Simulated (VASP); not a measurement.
Level of theory: PBE GGA with D3 dispersion (Becke-Johnson damping), VASP's PBE PAW potentials (set 64) (plane waves; VASP).

The input files of a VASP run:

**INCAR**
```
# general
SYSTEM =ZrN
PREC   =Accurate
ENCUT  =520
LREAL  =.False.
LASPH  =.True.

# electronic loop
EDIFF  =1E-7
NELM   =100
ALGO   =Normal
LMAXMIX=4

# smearing
ISMEAR =1
SIGMA  =0.1

# functional
GGA    =PE
IVDW   =12

# ions
ISIF   =2

# output
LWAVE  =.False.
LCHARG =.False.
```

**POSCAR**
```
ZrN
1
    0.0000000000     2.2800466098     2.2800466098
    2.2800466098     0.0000000000     2.2800466098
    2.2800466098     2.2800466098     0.0000000000
Zr N
1 1
Direct
  0.0000000000   0.0000000000   0.0000000000
  0.5000000000   0.5000000000   0.5000000000
```

### KPOINTS
```
Automatic mesh
0
Gamma
14 14 14
0 0 0
```

POTCAR, in this order: Zr_sv N (PBE.64 set). Program: vasp_std.

Question: Predict the energy per atom (σ→0), dispersion energy, band gap (on the k-mesh).

Answer: 
The energy per atom (σ→0) is -10.611 eV/atom and the dispersion energy is -0.867 eV. The band gap (on the k-mesh) is none (metal, semimetal or under 0.01 eV).

### OSZICAR
```
...
DAV:   7    -0.203750000186E+02    0.56942E-01   -0.11503E+00  3300   0.860E+00    0.662E+00
DAV:   8    -0.203616527047E+02    0.13347E-01   -0.20302E-01  2924   0.417E+00    0.107E+00
DAV:   9    -0.203551645957E+02    0.64881E-02   -0.52585E-02  3200   0.151E+00    0.434E-01
DAV:  10    -0.203549994009E+02    0.16519E-03   -0.38293E-03  2868   0.718E-01    0.220E-01
DAV:  11    -0.203549798345E+02    0.19566E-04   -0.28341E-04  2916   0.199E-01    0.362E-02
DAV:  12    -0.203549762537E+02    0.35807E-05   -0.56370E-06  3436   0.252E-02    0.740E-03
DAV:  13    -0.203549763492E+02   -0.95484E-07   -0.45768E-07  2980   0.696E-03
   1 F= -.21221597E+02 E0= -.21221264E+02  d E =-.100006E-02
```

The compound is ZrN in the rock salt structure. It was relaxed first. The electron count is odd and the run is not spin-polarised, which forces a metal.
